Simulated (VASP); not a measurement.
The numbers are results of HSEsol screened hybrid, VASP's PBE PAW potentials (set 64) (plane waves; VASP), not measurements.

VASP ran on this input.

**KPOINTS_OPT**
```
named points and PBE's band edges
7
Reciprocal
  0.000000   0.000000   0.000000 1 ! GAMMA
  0.500000   0.000000   0.500000 1 ! X
  0.500000   0.500000   0.500000 1 ! L
  0.500000   0.250000   0.750000 1 ! W
  0.375000   0.375000   0.750000 1 ! K
  0.625000   0.250000   0.625000 1 ! U
  0.035710   0.000000   0.035710 1 ! near an edge
```

INCAR:
```
AEXX = 0.25
ALGO = Normal
EDIFF = 1E-6
ENCUT = 520
GGA = PS
HFSCREEN = 0.2
ISIF = 2
ISMEAR = 0
ISYM = 3
LASPH = .True.
LCHARG = .False.
LHFCALC = .True.
LREAL = .False.
LWAVE = .False.
NELM = 60
PREC = Accurate
PRECFOCK = Fast
SIGMA = 0.05
SYSTEM = NaF
```

**KPOINTS**
```
K-points
0
G
  8 8 8
0 0 0
```

File POSCAR:
```
NaF
1
    0.0000000000     2.3460490615     2.3460490615
    2.3460490615     0.0000000000     2.3460490615
    2.3460490615     2.3460490615     0.0000000000
Na F
1 1
Direct
  0.0000000000   0.0000000000   0.0000000000
  0.5000000000   0.5000000000   0.5000000000
```

POTCAR, in this order: Na_pv F (PBE.64 set). Program: vasp_std. Read from the step before: WAVECAR.

The run wrote:

OUTCAR:
```
 ion  position               nearest neighbor table
   1  0.000  0.000  0.000-   2 2.35   2 2.35   2 2.35   2 2.35   2 2.35   2 2.35
   2  0.500  0.500  0.500-   1 2.35   1 2.35   1 2.35   1 2.35   1 2.35   1 2.35
  LATTYP: Found a face centered cubic cell.
 ALAT       =     4.6920981230
 Subroutine PRICEL returns:
 Original cell was already a primitive cell.
 Subroutine GETGRP returns: Found 48 space group operations
The static configuration has the point symmetry O_h .
The dynamic configuration has the point symmetry O_h .
 Subroutine INISYM returns: Found 48 space group operations
 Subroutine IBZKPT returns following result:
 Found     29 irreducible k-points:

 Following reciprocal coordinates:
            Coordinates               Weight
  0.000000  0.000000  0.000000      1.000000
  0.125000  0.000000  0.000000      8.000000
  0.250000  0.000000  0.000000      8.000000
  0.375000  0.000000  0.000000      8.000000
  0.500000  0.000000  0.000000      4.000000
  0.125000  0.125000  0.000000      6.000000
  0.250000  0.125000  0.000000     24.000000
  0.375000  0.125000  0.000000     24.000000
  0.500000  0.125000  0.000000     24.000000
 -0.375000  0.125000  0.000000     24.000000
 -0.250000  0.125000  0.000000     24.000000
 -0.125000  0.125000  0.000000     12.000000
  0.250000  0.250000  0.000000      6.000000
  0.375000  0.250000  0.000000     24.000000
  0.500000  0.250000  0.000000     24.000000
 -0.375000  0.250000  0.000000     24.000000
 -0.250000  0.250000  0.000000     12.000000
  0.375000  0.375000  0.000000      6.000000
  0.500000  0.375000  0.000000     24.000000
 -0.375000  0.375000  0.000000     12.000000
  0.500000  0.500000  0.000000      3.000000
  0.375000  0.250000  0.125000     24.000000
  0.500000  0.250000  0.125000     48.000000
 -0.375000  0.250000  0.125000     24.000000
  0.500000  0.375000  0.125000     24.000000
 -0.375000  0.375000  0.125000     48.000000
 -0.250000  0.375000  0.125000     24.000000
 -0.375000  0.500000  0.125000     12.000000
 -0.250000  0.500000  0.250000      6.000000
 Subroutine IBZKPT_HF returns following result:
   k-points           NKPTS =     29   k-points in BZ     NKDIM =    512   number of bands    NBANDS=     11
   number of dos      NEDOS =    301   number of ions     NIONS =      2
   total plane-waves  NPLWV =  21952
   dimension x,y,z NGX =    28 NGY =   28 NGZ =   28
   dimension x,y,z NGXF=    56 NGYF=   56 NGZF=   56
   ions per type =               1   1
   PREC   = accura    normal or accurate (medium, high low for compatibility)
   ISTART =      1    job   : 0-new  1-cont  2-samecut
   ICHARG =      0    charge: 1-file 2-atom 10-const
   ISPIN  =      1    spin polarized calculation?
   LNONCOLLINEAR =      F non collinear calculations
   LSORBIT =      F    spin-orbit coupling
   INIWAV =      1    electr: 0-lowe 1-rand  2-diag
   ENCUT  =  520.0 eV  38.22 Ry    6.18 a.u.   6.17  6.17  6.17*2*pi/ulx,y,z
   NELM   =     60;   NELMIN=  2; NELMDL=  0     # of ELM steps
   EDIFF  = 0.1E-05   stopping-criterion for ELM
   LREAL  =      F    real-space projection
   NLSPLINE    = F    spline interpolate recip. space projectors
   LMAXMIX     =    2 max onsite mixed and CHGCAR
   VOSKOWN=      0    Vosko Wilk Nusair interpolation
   EDIFFG = 0.1E-04   stopping-criterion for IOM
   NSW    =      0    number of steps for IOM
   NBLOCK =      1;   KBLOCK =      1    inner block; outer block
   IBRION =     -1    ionic relax: 0-MD 1-quasi-New 2-CG
   NFREE  =      0    steps in history (QN), initial steepest desc. (CG)
   ISIF   =      2    stress and relaxation
   ISYM   =      3    0-nonsym 1-usesym 2-fastsym
   TEIN   =    0.0    initial temperature
   TEBEG  =    0.0;   TEEND  =   0.0 temperature during run
...
```

**OSZICAR**
```
       N       E                     dE             d eps       ncg     rms          rms(c)
DAV:   1    -0.104939340028E+02   -0.10494E+02   -0.24414E-01   638   0.617E+00    0.262E-01
DAV:   2    -0.104954652646E+02   -0.15313E-02   -0.32649E-03   674   0.811E-01    0.179E-01
DAV:   3    -0.104951396209E+02    0.32564E-03   -0.22759E-04   834   0.213E-01    0.114E-01
DAV:   4    -0.104950438627E+02    0.95758E-04   -0.54797E-05   845   0.122E-01    0.694E-02
DAV:   5    -0.104950136971E+02    0.30166E-04   -0.14528E-05   700   0.739E-02    0.404E-02
DAV:   6    -0.104950048985E+02    0.87986E-05   -0.54234E-06   653   0.484E-02    0.235E-02
DAV:   7    -0.104950026226E+02    0.22759E-05   -0.20125E-06   656   0.319E-02    0.140E-02
DAV:   8    -0.104950022233E+02    0.39926E-06   -0.86393E-07   647   0.199E-02
   1 F= -.10495002E+02 E0= -.10495002E+02  d E =-.289687E-13
       N       E                     dE             ncg
```

OUTCAR:
```
------------------------ aborting loop because EDIFF is reached ----------------------------------------
  FORCE on cell =-STRESS in cart. coord.  units (eV):
  Direction    XX          YY          ZZ          XY          YZ          ZX
  --------------------------------------------------------------------------------------
  Total       -0.4848524     -0.4848524     -0.4848524      0.0000000     -0.0000000      0.0000000
  in kB      -30.0800709    -30.0800709    -30.0800709      0.0000000     -0.0000000      0.0000000
  external PRESSURE =     -30.0800709 kB  Pullay stress =       0.0000000 kB
  volume of cell :       25.83
      direct lattice vectors                 reciprocal lattice vectors
     0.000000000  2.346049062  2.346049062    -0.213124273  0.213124273  0.213124273
     2.346049062  0.000000000  2.346049062     0.213124273 -0.213124273  0.213124273
     2.346049062  2.346049062  0.000000000     0.213124273  0.213124273 -0.213124273
  FREE ENERGIE OF THE ION-ELECTRON SYSTEM (eV)
  ---------------------------------------------------
  free  energy   TOTEN  =       -10.4950022233 eV

  energy  without entropy=      -10.4950022233  energy(sigma->0) =      -10.49500222

  exchange ACFDT corr.  =         0.00000000  see jH, gK, PRB 81, 115126
```
(Selected blocks of OUTCAR.)

The compound is NaF in the rock salt structure. It was relaxed first.
